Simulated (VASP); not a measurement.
Crystal: NbSiN3.

```
Nb Si N
1.0
     2.70335   -5.03978   -0.04074
     2.69680    5.03631    0.01605
    -0.91352    0.02957    5.17268
Nb Si N
2 2 6
Direct
  0.95181 0.60080 0.66626
  0.63001 0.96695 0.70643
  0.34023 0.04680 0.21010
  0.99249 0.30916 0.23408
  0.17242 0.13536 0.27241
  0.69755 0.23728 0.34261
  0.25856 0.71072 0.36072
  0.72387 0.69629 0.72446
  0.92923 0.33338 0.92263
  0.33669 0.92467 0.89467
```

The cell was built by a generator and needn't be a form met in nature.

| Property | Result |
| --- | --- |
| Program | VASP 6.6.1 |
| Task | relaxation of cell and atoms |
| Functional | PBE |
| Potentials or basis | VASP PAW PBE potentials, release 64 (Nb_sv, Si, N) |
| Cutoff | 520 eV |
| k mesh | 4 × 4 × 4 |
| Occupations | gaussian, width 0.05 eV |
| Spin | no spin polarisation |

At the start: pressure 10.3 GPa; volume 14.06 Å³/atom.

Q: How do energy, volume and symmetry change on relaxing?

A: Over 36 steps the energy falls by 440.5 meV/atom and the volume is 13.88 Å³/atom (-1.3 %); space group Cm (No. 8, to 0.05 Å).

Step by step:
```csv
step,energy change (eV),largest force (eV/Å),pressure (GPa),volume (Å³)
1,0.0000,23.0254,10.29,140.61
2,70.8039,293.8433,81.54,158.58
3,-1.3182,12.1321,0.77,144.21
4,-2.0885,8.5721,-0.32,143.33
5,-2.7313,5.3943,0.02,141.97
6,-2.7766,4.4921,0.79,141.49
7,-3.8171,3.3328,-3.33,143.62
8,-3.9680,2.5220,-3.47,143.03
9,-4.0849,4.4898,2.61,138.65
10,-4.2385,1.6582,-0.50,140.51
11,-4.2910,1.4974,1.12,138.74
12,-4.3242,0.7543,0.34,139.42
13,-4.3671,0.3122,-0.05,139.43
14,-4.3713,0.4781,-0.20,139.43
15,-4.3821,0.5641,0.35,139.18
16,-4.3835,0.4032,0.21,139.25
17,-4.3918,0.1806,-0.21,139.37
18,-4.3918,0.1809,-0.24,139.38
19,-4.3958,0.2210,-0.06,139.14
20,-4.3959,0.2634,-0.03,139.10
21,-4.3990,0.1234,0.20,138.91
22,-4.3992,0.1795,0.26,138.86
23,-4.4015,0.1100,-0.05,138.99
24,-4.4017,0.1453,-0.14,139.03
25,-4.4033,0.0707,-0.05,138.95
26,-4.4035,0.0800,-0.02,138.93
27,-4.4035,0.1342,0.03,138.88
28,-4.4036,0.0971,0.00,138.91
29,-4.4046,0.0632,0.03,138.85
30,-4.4047,0.0857,0.04,138.82
31,-4.4048,0.1626,-0.04,138.85
32,-4.4049,0.0471,0.00,138.84
33,-4.4049,0.0549,0.00,138.84
34,-4.4051,0.0313,-0.05,138.85
35,-4.4051,0.0340,-0.05,138.85
36,-4.4052,0.0293,0.02,138.80
```

Final structure:
```cif
data_structure
_symmetry_space_group_name_H-M 'P 1'
_symmetry_Int_Tables_number 1
_cell_length_a 5.7069
_cell_length_b 5.7061
_cell_length_c 5.2275
_cell_angle_alpha 94.563
_cell_angle_beta 94.689
_cell_angle_gamma 124.132
_cell_volume 138.80
loop_
_atom_site_label
_atom_site_type_symbol
_atom_site_fract_x
_atom_site_fract_y
_atom_site_fract_z
_atom_site_occupancy
Nb1 Nb 0.95956 0.60756 0.67164 1
Nb2 Nb 0.61455 0.95262 0.67204 1
Si1 Si 0.34781 0.02521 0.21757 1
Si2 Si 0.03266 0.34055 0.21804 1
N1 N 0.15382 0.14641 0.28901 1
N2 N 0.72020 0.23697 0.37052 1
N3 N 0.24456 0.71275 0.37045 1
N4 N 0.69905 0.69202 0.74383 1
N5 N 0.92392 0.33007 0.89090 1
N6 N 0.33672 0.91726 0.89039 1
```

The PBE cell relaxation behind this (10 atoms in its input) took 17 min of wall time on 2 MPI ranks of Intel Xeon 6975P-C (Granite Rapids). Command: `mpirun -np 2 vasp_std > vasp.out`. The host was shared with other jobs.
